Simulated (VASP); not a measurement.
# AlCH₃Br₂: constrained RPA: how the levels kept from screening move one pair's Coulomb integrals

AlCH₃Br₂, molecule in box, 7 atoms in the cell. PBE, constrained RPA for the effective Coulomb interaction; PAW potentials C_GW, Al_GW, Br_GW, H_GW (PBE set).

Room added around the molecule (Å): 8; Target states: HOMO and LUMO; Empty bands asked for: 402; Cutoff of the response function (eV): 80.

## Input

INCAR.step1:
```
ENCUT = 420
PREC = Accurate
ISMEAR = -1
SIGMA = 0.02
LASPH = T
EDIFF = 1E-7
GGA = PE
ALGO = Normal
NELM = 150
LWAVE = T
LCHARG = F
```

INCAR.step2, as INCAR.step1 but for:
```
- NELM = 150
+ NELM = 40
+ NELMIN = 12
+ NBANDS = 414
+ LOPTICS = T
```

INCAR.step3:
```
ENCUT = 420
PREC = Accurate
ISMEAR = -1
SIGMA = 0.02
LASPH = T
GGA = PE
ALGO = CRPA
NBANDS = 416
ENCUTGW = 80
PRECFOCK = Fast
LOCALIZED_BASIS = BLOCH
LWAVE = F
LCHARG = F
NTARGET_STATES = 12 13
```

INCAR.step4, as INCAR.step3 but for:
```
+ NCRPA_BANDS = 12 13
```

INCAR.step5 to INCAR.step6 change the same tag again: NCRPA_BANDS = 11 12 13 14, 10 11 12 13 14 15.

KPOINTS:
```
k-points
0
Gamma
  1 1 1
```

POSCAR:
```
AlH3CBr2
1.0
   11.1300000000      0.0000000000      0.0000000000
    0.0000000000     11.9100000000      0.0000000000
    0.0000000000      0.0000000000     10.0800000000
C Al Br H
1 1 2 3
Direct
    0.4583917300      0.6236523900      0.4643353200
    0.4836478000      0.4643576800      0.4860516000
    0.6407277700      0.3983459300      0.6029761900
    0.3592722300      0.3358942100      0.3970238100
    0.3784546300      0.6413350100      0.4052281800
    0.4485624500      0.6641057900      0.5611309500
    0.5361275800      0.6620403000      0.4158730200
```

Commands (each step's output is kept before the next begins):
```
cat potpaw_PBE.64/C_GW/POTCAR potpaw_PBE.64/Al_GW/POTCAR potpaw_PBE.64/Br_GW/POTCAR potpaw_PBE.64/H_GW/POTCAR > POTCAR
cp INCAR.step1 INCAR
mpirun -np 4 vasp_std > vasp.out
cp INCAR.step2 INCAR
mpirun -np 4 vasp_std > vasp.out
cp INCAR.step3 INCAR
mpirun -np 4 vasp_std > vasp.out
rm WFULL*.tmp
cp INCAR.step4 INCAR
mpirun -np 4 vasp_std > vasp.out
rm WFULL*.tmp
cp INCAR.step5 INCAR
mpirun -np 4 vasp_std > vasp.out
rm WFULL*.tmp
cp INCAR.step6 INCAR
mpirun -np 4 vasp_std > vasp.out
```

## Result

- Smallest screened Coulomb mean in the table (eV): 5.64
- Largest (eV): 5.68

The same integrals with different levels kept from screening:

| Transitions left out of the screening | Number of target states | Screened Coulomb mean (eV) | Screened exchange between states (eV) | Bare exchange between states (eV) |
|---|---|---|---|---|
| nothing | 2 | 5.64 | 0.05 | 0.06 |
| HOMO and LUMO (bands 12 to 13) | 2 | 5.64 | 0.05 | 0.06 |
| HOMO-1 to LUMO+1 (bands 11 to 14) | 2 | 5.66 | 0.05 | 0.06 |
| HOMO-2 to LUMO+2 (bands 10 to 15) | 2 | 5.68 | 0.05 | 0.06 |

Target levels:

| Band | Energy (eV) | Occupation |
|---|---|---|
| 12 | -6.60 | 1.00 |
| 13 | -1.35 | 0.00 |

Limits: another level lies only 0.06 eV from the targets, so small changes of the settings can swap it in.

VASP 6.6.1 took 187 s on 4 cores (Intel Xeon Platinum 8488C (Sapphire Rapids)), a shared host.
